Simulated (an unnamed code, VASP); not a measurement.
# Ga2AsP in two plane-wave programs

Aim: how closely do two programs agree when they are given the same cell, functional and k mesh? The cell is generated by rule, not measured, and may not be a known phase. The cell is taken from a series of runs on this material, whose earlier steps may have relaxed, scaled, displaced or heated it; both programs get it as it stands.

Method: plane waves, with VASP 6.6.1 beside it; LDA, in the unnamed code.

The structure was built from a prototype and need not be the compound's stable phase.

## 1. Set-up

The structure is tetragonal, space group P-4m2 (No. 115). Conventional cell: a = 3.886 Å, b = 3.886 Å, c = 5.496 Å, α = 90.00°, β = 90.00°, γ = 90.00°. Nearest to Ga lie 2 P at 2.35 Å and 2 As at 2.41 Å. As has 4 Ga at 2.41 Å nearest. Nearest to P lie 4 Ga at 2.35 Å. Farther neighbours are not listed.

## 2. VASP: zone-centre phonons, LDA

Second derivatives magnify differences that forces hide, and they need a tight electronic threshold.

Lines of VASP's logs that name or quote its potential files are left out.

Input file INCAR:

```
SYSTEM = Ga2AsP
PREC = Accurate
ENCUT = 500
EDIFF = 1E-08
NELM = 120
ISMEAR = 0
SIGMA = 0.01
LREAL = .FALSE.
ALGO = Normal
GGA = PW92
NBANDS = 24
LORBIT = 11
LWAVE = .FALSE.
LCHARG = .FALSE.
ISIF = 2
IBRION = 8
LEPSILON = .TRUE.
LASPH = .TRUE.
GGA_COMPAT = .FALSE.
EFERMI = MIDGAP
KPAR = 2
```

Input file POSCAR:

```
Ga2AsP
1.0
    3.8856485140      0.0000000000      0.0000000000
    0.0000000000      3.8856485140      0.0000000000
    0.0000000000      0.0000000000      5.4962863146
Ga As P
2 1 1
Direct
    0.0000000000      0.0000000000      0.9912701480
    0.5000000000      0.5000000000      0.5087298520
    0.5000000000      0.0000000000      0.2500000000
    0.0000000000      0.5000000000      0.7500000000
```

Input file KPOINTS:

```
Automatic mesh
0
Gamma
8 8 6
0 0 0
```

Potentials, in the order of the species: Ga_d, As and P (LDA family, release 64).

Command:

```bash
$ mpirun -np 2 vasp_std
```

Numbers of over 12 decimals in the logs are rounded to 6 here.

The program printed:

```text
[banner, memory and clock lines left out]
running    2 mpi-ranks, on    1 nodes
 distrk:  each k-point on    1 cores,    2 groups
 distr:  one band on    1 cores,    1 groups

 POSCAR found type information on POSCAR GaAsP
 POSCAR found :  3 types and       4 ions
|                                                                             |
|               ----> ADVICE to this user running VASP <----                  |
|                                                                             |
|     You enforced a specific xc type in the INCAR file but a different       |
|     [... a line on the potential file left out ...]
|     I HOPE YOU KNOW WHAT YOU ARE DOING!                                     |
|                                                                             |

 LDA part: xc-table for (Slater(with rela. corr.)+PW92), standard interpolation
 POSCAR, INCAR and KPOINTS ok, starting setup
 FFT: planning ... GRIDC
 FFT: planning ... GRID_SOFT
 FFT: planning ... GRID
 WAVECAR not read
 entering main loop
       N       E                     dE             d eps       ncg     rms          rms(c)
DAV:   1     0.230451873038E+03    0.23045E+03   -0.17360E+04  2984   0.213E+03
DAV:   2     0.438699929557E+01   -0.22606E+03   -0.21942E+03  3208   0.456E+02
DAV:   3    -0.199383751134E+02   -0.24325E+02   -0.24204E+02  3544   0.119E+02
DAV:   4    -0.206020999251E+02   -0.66372E+00   -0.66328E+00  3432   0.219E+01
DAV:   5    -0.206198753248E+02   -0.17775E-01   -0.17767E-01  3680   0.316E+00    0.542E+00
DAV:   6    -0.201480401335E+02    0.47184E+00   -0.76199E-01  4120   0.125E+01    0.317E+00
DAV:   7    -0.200578349381E+02    0.90205E-01   -0.33361E-01  3480   0.320E+00    0.115E+00
DAV:   8    -0.200515907606E+02    0.62442E-02   -0.52778E-02  3568   0.295E+00    0.206E-01
DAV:   9    -0.200511100107E+02    0.48075E-03   -0.69326E-03  3768   0.146E+00    0.726E-02
DAV:  10    -0.200510954286E+02    0.14582E-04   -0.76472E-04  3720   0.309E-01    0.293E-02
DAV:  11    -0.200511158205E+02   -0.20392E-04   -0.96171E-05  3936   0.656E-02    0.166E-02
DAV:  12    -0.200511155397E+02    0.28083E-06   -0.12947E-05  3744   0.325E-02    0.935E-03
DAV:  13    -0.200511156564E+02   -0.11665E-06   -0.32446E-06  3936   0.242E-02    0.244E-03
DAV:  14    -0.200511155973E+02    0.59100E-07   -0.20290E-07  3568   0.384E-03    0.204E-03
DAV:  15    -0.200511156131E+02   -0.15839E-07   -0.15783E-08  2624   0.123E-03    0.255E-03
DAV:  16    -0.200511155795E+02    0.33635E-07   -0.10432E-07  3168   0.259E-03    0.338E-04
DAV:  17    -0.200511155792E+02    0.22555E-09   -0.15193E-08  2240   0.129E-03
   1 F= -.20051116E+02 E0= -.20051116E+02  d E =0.000000E+00
 Linear response reoptimize wavefunctions to high precision
DAV:   1    -0.200511155794E+02   -0.13097E-09   -0.38818E-09  2384   0.520E-04
DAV:   2    -0.200511155793E+02    0.32742E-10   -0.33221E-10  1848   0.149E-04
 Linear response G [H, r] |phi>, progress :
  Direction:   1
       N       E                     dE             d eps       ncg     rms
RMM:   1    -0.800515340381E+02   -0.80052E+02    0.45290E+02  3430   0.294E+02
RMM:   2    -0.689472234279E+02    0.11104E+02   -0.70104E+00  5419   0.496E+01
RMM:   3    -0.817203336337E+02   -0.12773E+02   -0.11474E+01  5722   0.135E+01
RMM:   4    -0.815958591354E+02    0.12447E+00    0.25806E+00  5927   0.409E+00
RMM:   5    -0.817375994034E+02   -0.14174E+00    0.20166E+00  6031   0.131E+00
RMM:   6    -0.818800339682E+02   -0.14243E+00    0.68557E-01  6197   0.488E-01
RMM:   7    -0.819352344946E+02   -0.55201E-01    0.14641E-01  6467   0.190E-01
RMM:   8    -0.819406859869E+02   -0.54515E-02    0.94185E-02  6699   0.851E-02
RMM:   9    -0.819481259161E+02   -0.74399E-02    0.20222E-02  6837   0.405E-02
RMM:  10    -0.819490725278E+02   -0.94661E-03    0.10859E-02  6875   0.226E-02
RMM:  11    -0.819492760666E+02   -0.20354E-03    0.88533E-03  6823   0.146E-02
RMM:  12    -0.819498822688E+02   -0.60620E-03    0.27934E-03  6680   0.112E-02
RMM:  13    -0.819499610971E+02   -0.78828E-04    0.20074E-03  6444   0.961E-03
RMM:  14    -0.819500621036E+02   -0.10101E-03    0.99606E-04  6187   0.908E-03
RMM:  15    -0.819501144251E+02   -0.52322E-04    0.47191E-04  5931   0.882E-03
RMM:  16    -0.819501059877E+02    0.84374E-05    0.55014E-04  5895   0.872E-03
RMM:  17    -0.819501461128E+02   -0.40125E-04    0.15070E-04  5856   0.863E-03
 Linear response G [H, r] |phi>, progress :
  Direction:   2
       N       E                     dE             d eps       ncg     rms
RMM:   1    -0.797868942314E+02   -0.79787E+02    0.40857E+02  3567   0.285E+02
RMM:   2    -0.108161978463E+03   -0.28375E+02   -0.72294E+01  5483   0.431E+01
RMM:   3    -0.111402060765E+03   -0.32401E+01   -0.10606E+01  5692   0.117E+01
RMM:   4    -0.111452324373E+03   -0.50264E-01   -0.54585E-01  5882   0.375E+00
[...]
RMM:  12    -0.166917958656E+00   -0.27128E-07    0.32841E-07 12854   0.180E-04    0.405E-06
RMM:  13    -0.166918012964E+00   -0.54308E-07    0.54509E-08 12708   0.103E-04    0.993E-07
RMM:  14    -0.166918008797E+00    0.41668E-08    0.32410E-08 13227   0.614E-05    0.145E-06
 first order change of Fermi-energy   0.26276E-05
 force on displaced ion       1 direction 1 :  -9.624   0.000  -0.001
 Born effective charge ion    1 direction 1 :   2.049   0.000  -0.000
[...]
first order change of Fermi-energy   0.55407E+00
 force on displaced ion       1 direction 3 :   0.000   0.000 -12.698
 Born effective charge ion    1 direction 3 :   0.000   0.000   2.057
 Linear response progress:
  Degree of freedom:   4/  7
       N       E                     dE             d eps       ncg     rms          rms(c)
RMM:   1    -0.474746873971E-01   -0.47475E-01    0.60444E-02 13895   0.128E+00
RMM:   2    -0.462144022827E-01    0.12603E-02   -0.51130E-03 10803   0.364E-01    0.781E-02
RMM:   3    -0.462463679310E-01   -0.31966E-04   -0.39837E-04 11760   0.115E-01    0.419E-02
RMM:   4    -0.463879075517E-01   -0.14154E-03   -0.77654E-05 11907   0.551E-02    0.622E-03
RMM:   5    -0.464052596775E-01   -0.17352E-04   -0.69373E-06 12324   0.188E-02    0.253E-03
RMM:   6    -0.463956852778E-01    0.95744E-05   -0.14882E-06 12326   0.648E-03    0.131E-03
RMM:   7    -0.463919790718E-01    0.37062E-05   -0.81599E-07 12187   0.230E-03    0.302E-04
RMM:   8    -0.463916654745E-01    0.31360E-06   -0.11736E-07 12173   0.871E-04    0.706E-05
RMM:   9    -0.463911688895E-01    0.49659E-06   -0.17601E-08 12528   0.300E-04    0.184E-05
RMM:  10    -0.463910909179E-01    0.77972E-07    0.90087E-09 12273   0.118E-04    0.601E-06
RMM:  11    -0.463910867696E-01    0.41483E-08    0.31227E-09 12610   0.488E-05    0.309E-06
 first order change of Fermi-energy  -0.41900E-05
 force on displaced ion       3 direction 1 : -10.806   0.000  -0.002
 Born effective charge ion    3 direction 1 :  -1.946   0.000   0.000
 Linear response progress:
  Degree of freedom:   5/  7
       N       E                     dE             d eps       ncg     rms          rms(c)
RMM:   1    -0.576386221201E-01   -0.57639E-01    0.60715E-02 12746   0.160E+00
RMM:   2    -0.536149570570E-01    0.40237E-02   -0.12905E-02  8030   0.813E-01    0.787E-02
RMM:   3    -0.534182571658E-01    0.19670E-03   -0.22134E-03  8506   0.360E-01    0.442E-02
RMM:   4    -0.533984583264E-01    0.19799E-04   -0.42756E-04  9426   0.113E-01    0.128E-02
RMM:   5    -0.534268005317E-01   -0.28342E-04   -0.35082E-05  9670   0.351E-02    0.317E-03
RMM:   6    -0.534248401956E-01    0.19603E-05   -0.98733E-05  8929   0.137E-02    0.125E-03
RMM:   7    -0.534181715641E-01    0.66686E-05   -0.35265E-05  9759   0.547E-03    0.610E-04
RMM:   8    -0.534159456822E-01    0.22259E-05   -0.17235E-05  8305   0.288E-03    0.130E-04
RMM:   9    -0.534146519505E-01    0.12937E-05   -0.89307E-06  8898   0.111E-03    0.534E-05
RMM:  10    -0.534140979228E-01    0.55403E-06   -0.38394E-06  9774   0.410E-04    0.129E-05
RMM:  11    -0.534138590150E-01    0.23891E-06   -0.12179E-06  9471   0.144E-04    0.509E-06
RMM:  12    -0.534137793490E-01    0.79666E-07   -0.49554E-07  9705   0.601E-05    0.314E-06
RMM:  13    -0.534137435625E-01    0.35786E-07   -0.18539E-07  8437   0.342E-05    0.440E-07
RMM:  14    -0.534137378226E-01    0.57399E-08   -0.10494E-07  8852   0.158E-05    0.425E-07
RMM:  15    -0.534137329027E-01    0.49200E-08   -0.49088E-08  8081   0.101E-05    0.201E-07
 first order change of Fermi-energy   0.69519E+00
 force on displaced ion       3 direction 3 :   0.000   0.000 -12.631
 Born effective charge ion    3 direction 3 :   0.000   0.000  -2.027
 Linear response progress:
  Degree of freedom:   6/  7
       N       E                     dE             d eps       ncg     rms          rms(c)
RMM:   1    -0.546598049386E-01   -0.54660E-01    0.50612E-03 13895   0.148E+00
RMM:   2    -0.495104008333E-01    0.51494E-02   -0.67236E-03 10804   0.476E-01    0.119E-01
RMM:   3    -0.496722874035E-01   -0.16189E-03   -0.50099E-04 11969   0.148E-01    0.553E-02
RMM:   4    -0.498711517591E-01   -0.19886E-03   -0.90854E-05 11788   0.603E-02    0.138E-02
RMM:   5    -0.499094584991E-01   -0.38307E-04   -0.77641E-06 12463   0.228E-02    0.680E-03
RMM:   6    -0.498933962443E-01    0.16062E-04   -0.18540E-06 12102   0.763E-03    0.442E-03
RMM:   7    -0.498941916245E-01   -0.79538E-06   -0.10198E-06 12498   0.240E-03    0.316E-03
RMM:   8    -0.498913094403E-01    0.28822E-05   -0.12313E-06 11793   0.130E-03    0.525E-04
RMM:   9    -0.498901645353E-01    0.11449E-05   -0.37740E-08 12237   0.412E-04    0.934E-05
RMM:  10    -0.498898552221E-01    0.30931E-06    0.68473E-08 12036   0.162E-04    0.638E-05
RMM:  11    -0.498898962517E-01   -0.41030E-07   -0.15925E-08 12757   0.644E-05    0.184E-05
RMM:  12    -0.498898921608E-01    0.40909E-08   -0.11529E-08 11927   0.325E-05    0.309E-06
 first order change of Fermi-energy   0.19299E-04
 force on displaced ion       4 direction 1 : -10.626   0.000   0.002
 Born effective charge ion    4 direction 1 :  -2.356   0.000   0.000
 Linear response progress:
  Degree of freedom:   7/  7
       N       E                     dE             d eps       ncg     rms          rms(c)
RMM:   1    -0.665249223076E-01   -0.66525E-01   -0.25870E-02 13055   0.171E+00
RMM:   2    -0.563916797219E-01    0.10133E-01   -0.13906E-02  8207   0.881E-01    0.108E-01
RMM:   3    -0.561433587141E-01    0.24832E-03   -0.14924E-03  8369   0.364E-01    0.553E-02
RMM:   4    -0.562497107551E-01   -0.10635E-03   -0.62080E-04  9366   0.121E-01    0.162E-02
RMM:   5    -0.562762880015E-01   -0.26577E-04   -0.17134E-04  9462   0.425E-02    0.870E-03
RMM:   6    -0.562734564451E-01    0.28316E-05   -0.17774E-04  9552   0.153E-02    0.277E-03
RMM:   7    -0.562672835425E-01    0.61729E-05   -0.83652E-05  9311   0.736E-03    0.586E-04
RMM:   8    -0.562663063962E-01    0.97715E-06   -0.56587E-05  8863   0.313E-03    0.219E-04
RMM:   9    -0.562629228013E-01    0.33836E-05   -0.24554E-05  9650   0.120E-03    0.607E-05
RMM:  10    -0.562613886156E-01    0.15342E-05   -0.10904E-05  9620   0.430E-04    0.189E-05
RMM:  11    -0.562609746618E-01    0.41395E-06   -0.61985E-06  9105   0.197E-04    0.666E-06
RMM:  12    -0.562607282717E-01    0.24639E-06   -0.36402E-06  9521   0.909E-05    0.291E-06
RMM:  13    -0.562605521265E-01    0.17615E-06   -0.19008E-06  9343   0.417E-05    0.108E-06
RMM:  14    -0.562605015687E-01    0.50558E-07   -0.13209E-06  8951   0.250E-05    0.367E-07
RMM:  15    -0.562604741936E-01    0.27375E-07   -0.10435E-06  7943   0.168E-05    0.205E-07
RMM:  16    -0.562604597508E-01    0.14443E-07   -0.96898E-07  6886   0.136E-05    0.857E-08
 first order change of Fermi-energy   0.53564E+00
 force on displaced ion       4 direction 3 :   0.000   0.000 -11.925
 Born effective charge ion    4 direction 3 :   0.000   0.000  -2.118
 Born effective charges drift removed
 Linear response finished
```

(Continued in part 2 of 3.)

[Lines on the potential files, build, host, timing and source positions are cut from VASP's logs without a mark.]

[Logs are printed without paths, hosts, clocks, repeated set-up lines and the standing remarks that a program may print on its own settings, such as how far it seeks lower states.]

[Hosts, paths, dates, database ids (printed as entryN), source tags and the programs' standing remarks are cut or masked in the printed files.]

[VASP runs that did not converge can be left out without a line of their own.]
